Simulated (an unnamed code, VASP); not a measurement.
# Al2O3 (amorphous Al2O3 at 3.05 g/cm^3): VASP beside the unnamed code, part 4 of 4

Aim: how closely do two programs agree when they are given the same cell, functional and k mesh? Of the first pair: The structure shown is the start of the unnamed-code relaxation below; VASP solves that cell, so the two are compared at the walk's first step.

VASP 6.6.1 and the unnamed code.

So far. Step 6 (VASP: single point, PBE, start cell, pair 2): The run ends at a pressure of -1.81 GPa, with forces up to 0.24 eV/Å.

## 9. VASP: single point, PBE, pair 3

Level of this step: PBE; plane waves and PAW (Al, O) (VASP).

The same cell, functional and mesh now go to VASP, with its own data sets.

File INCAR:

```
SYSTEM = Al2O3
PREC = Accurate
ENCUT = 520
EDIFF = 1E-06
NELM = 120
ISMEAR = 0
SIGMA = 0.01
LREAL = Auto
ALGO = Normal
GGA = PE
NBANDS = 280
LORBIT = 11
LWAVE = .FALSE.
LCHARG = .FALSE.
ISIF = 2
LASPH = .TRUE.
GGA_COMPAT = .FALSE.
EFERMI = MIDGAP
NCORE = 2
```

File POSCAR:

```
Al2O3
1.0
    9.9973000000      0.0000000000      0.0000000000
    0.0000000000      9.9973000000      0.0000000000
    0.0000000000      0.0000000000      9.9973000000
Al O
36 54
Direct
    0.9387800000      0.4971900000      0.5196000000
    0.3754600000      0.6482200000      0.5628000000
    0.4785800000      0.4967400000      0.0737200000
    0.1673000000      0.1755800000      0.3507200000
    0.0207600000      0.9993500000      0.0997100000
    0.7425500000      0.3936400000      0.9104100000
    0.0816600000      0.9456200000      0.5377900000
    0.4824100000      0.0765400000      0.9115500000
    0.2431400000      0.7460000000      0.0756400000
    0.2670200000      0.5036500000      0.3122400000
    0.0840100000      0.3029300000      0.1235200000
    0.6445200000      0.1602600000      0.3972400000
    0.9312700000      0.7349000000      0.7058300000
    0.0264800000      0.3683100000      0.8025500000
    0.2901400000      0.3081900000      0.8808800000
    0.7276600000      0.8109800000      0.9129200000
    0.7574000000      0.7182000000      0.2286900000
    0.2365000000      0.3879100000      0.6073600000
    0.5482200000      0.2935100000      0.6760600000
    0.2675900000      0.8577100000      0.3206500000
    0.0268800000      0.7234400000      0.2913500000
    0.5289700000      0.8797700000      0.4503200000
    0.3211000000      0.0872600000      0.5516000000
    0.5466500000      0.9090600000      0.1721600000
    0.6070700000      0.9817600000      0.7038200000
    0.8106900000      0.3888600000      0.2786000000
    0.8087200000      0.9098800000      0.4881800000
    0.9546900000      0.6126100000      0.9896700000
    0.8745900000      0.0936500000      0.8597700000
    0.9086500000      0.2034300000      0.5470500000
    0.5674300000      0.5797300000      0.3625900000
    0.4528900000      0.7452400000      0.8633900000
    0.2068200000      0.6320100000      0.8197500000
    0.6650600000      0.5830600000      0.6776400000
    0.7242600000      0.1431200000      0.1028000000
    0.1965000000      0.9873200000      0.8424400000
    0.3799700000      0.3175000000      0.7121200000
    0.5036800000      0.9116900000      0.8425200000
    0.0314100000      0.1057000000      0.4649300000
    0.9045500000      0.6692500000      0.1442600000
    0.8512200000      0.0269000000      0.1045300000
    0.9342900000      0.3711800000      0.1639500000
    0.4464000000      0.5107300000      0.2578300000
    0.0920900000      0.6893600000      0.7076700000
    0.7235100000      0.5371700000      0.3049800000
    0.7795300000      0.2251800000      0.9539200000
    0.5747400000      0.1490100000      0.7749600000
    0.1106800000      0.2938500000      0.9490000000
    0.6456000000      0.4709700000      0.0280400000
    0.8339100000      0.6048900000      0.6228500000
    0.5816500000      0.0036700000      0.3303000000
    0.1990600000      0.0000900000      0.6594900000
    0.1154900000      0.8363200000      0.4109600000
    0.3791000000      0.7860800000      0.4581800000
    0.4702800000      0.0115200000      0.5791200000
    0.3766900000      0.8647900000      0.1776700000
    0.9340300000      0.8820900000      0.6080300000
    0.3910300000      0.3675800000      0.0007800000
    0.1274800000      0.6247500000      0.9804600000
    0.2865200000      0.5164700000      0.4949600000
    0.1923500000      0.3539800000      0.2621800000
    0.7095900000      0.2369900000      0.2506600000
    0.2007400000      0.4540900000      0.7900600000
    0.6577900000      0.4171600000      0.7473300000
    0.8475300000      0.8229900000      0.3460800000
    0.7732600000      0.0861700000      0.5020200000
    0.3640600000      0.6688000000      0.7313700000
    0.4076300000      0.6470300000      0.0020900000
    0.2468200000      0.2407400000      0.5099500000
    0.2786800000      0.0314800000      0.3821800000
    0.0030200000      0.5839400000      0.3931800000
    0.2544500000      0.8364200000      0.9088400000
    0.5489900000      0.5866800000      0.5399000000
    0.9239200000      0.2005500000      0.7266300000
    0.9059700000      0.4673200000      0.8844600000
    0.8817600000      0.7343600000      0.8770700000
    0.8620400000      0.3467500000      0.4510900000
    0.0453200000      0.3973500000      0.6189900000
    0.3144500000      0.1171600000      0.8870800000
    0.0341300000      0.0184500000      0.9128000000
    0.7575400000      0.9642500000      0.8216600000
    0.1050400000      0.8593100000      0.1503400000
    0.5678100000      0.0623800000      0.0618900000
    0.6670000000      0.8053300000      0.0780100000
    0.5702300000      0.2661500000      0.5076400000
    0.6271700000      0.6932500000      0.8110100000
    0.5930500000      0.7518900000      0.3178700000
    0.6612000000      0.8595200000      0.5714500000
    0.2192200000      0.6562600000      0.2413600000
    0.0935900000      0.1350700000      0.1872400000
```

File KPOINTS:

```
Automatic mesh
0
Gamma
1 1 1
0 0 0
```

Potentials, in the order of the species: Al and O (PBE family, release 64).

The run is started by

```bash
$ mpirun -np 8 vasp_gam
```

Numbers of over 12 decimals in the logs are rounded to 6 here.

The program printed:

```text
[... set-up lines as in an earlier step ...]
 entering main loop
       N       E                     dE             d eps       ncg     rms          rms(c)
DAV:   1     0.367876634073E+04    0.36788E+04   -0.25282E+05   560   0.152E+03
DAV:   2    -0.439555924232E+03   -0.41183E+04   -0.39766E+04   696   0.362E+02
DAV:   3    -0.752805379399E+03   -0.31325E+03   -0.31118E+03   664   0.106E+02
DAV:   4    -0.758263795048E+03   -0.54584E+01   -0.54414E+01   656   0.153E+01
[...]
DAV:  16    -0.661622610661E+03    0.22757E-05   -0.38903E-05   664   0.214E-02    0.932E-03
DAV:  17    -0.661622611193E+03   -0.53256E-06   -0.26902E-05   664   0.135E-02    0.614E-03
DAV:  18    -0.661622610747E+03    0.44662E-06   -0.36648E-06   520   0.512E-03
   1 F= -.66162261E+03 E0= -.66162261E+03  d E =0.000000E+00
```

Hardware: 8 MPI ranks of AMD EPYC 9R45 (Zen 5), shared host.

OUTCAR, selected parts (step 9):

```text
  FREE ENERGIE OF THE ION-ELECTRON SYSTEM (eV)
  ---------------------------------------------------
  free  energy   TOTEN  =      -661.6226107469 eV

  energy  without entropy=     -661.6226107469  energy(sigma->0) =     -661.62261075
```

The run ends at a pressure of 2.37 GPa, with forces up to 1.9 eV/Å.

## 10. Side by side

Compared:

```tsv
quantity	unnamed code	VASP	difference
gap on the k mesh (eV)	3.593	3.579	+0.014
```

Forces on 10 of the 90 atoms, those with the largest forces and the largest differences (eV/Å; atoms numbered as in POSCAR):

```tsv
atom	unnamed code x, y, z	VASP x, y, z
Al13	0.077, -0.472, 0.115	0.037, -0.452, 0.105
Al15	-0.094, 0.005, -0.279	-0.111, -0.020, -0.301
Al33	-0.335, 0.517, 0.207	-0.304, 0.508, 0.213
O37	-1.157, 0.286, -0.050	-1.175, 0.291, -0.045
O53	0.019, -0.956, -0.598	0.012, -0.966, -0.614
O55	1.214, -0.808, 0.046	1.244, -0.818, 0.055
O65	0.796, -0.731, -1.171	0.798, -0.737, -1.181
O72	0.744, -1.059, 0.155	0.751, -1.079, 0.158
O82	0.760, -1.508, 0.823	0.769, -1.530, 0.832
O89	-0.768, 1.140, -0.170	-0.771, 1.156, -0.175
```

The forces differ by 11 meV/Å r.m.s., which is 2.4 % of the r.m.s. force of 0.435 eV/Å (both taken over all components). A gap on the mesh is an upper bound, since the band edges may lie between its points.

## 11. Summary of results

- r.m.s. force difference (single point, PBE, start cell, pair 1): 9.7 meV/Å
- r.m.s. force difference (single point, PBE, start cell, pair 2): 8.4 meV/Å
- r.m.s. force difference (single point, PBE, pair 3): 2.4 % of the r.m.s. force

In words: The r.m.s. force difference is 2.4 % of the r.m.s. force (single point, PBE, pair 3), within the 3 % picked in this series as the mark of a large difference. 9 further pairs of this series are not shown here. Such differences can come from data sets, numerical settings and the points named under the comparisons, not from the functional's error against experiment.

[Lines on the potential files, build, host, timing and source positions are cut from VASP's logs without a mark.]

[Logs are printed without paths, hosts, clocks, repeated set-up lines and the standing remarks that a program may print on its own settings, such as how far it seeks lower states.]

[Hosts, paths, dates, database ids (printed as entryN), source tags and the programs' standing remarks are cut or masked in the printed files.]

[VASP runs that did not converge can be left out without a line of their own.]
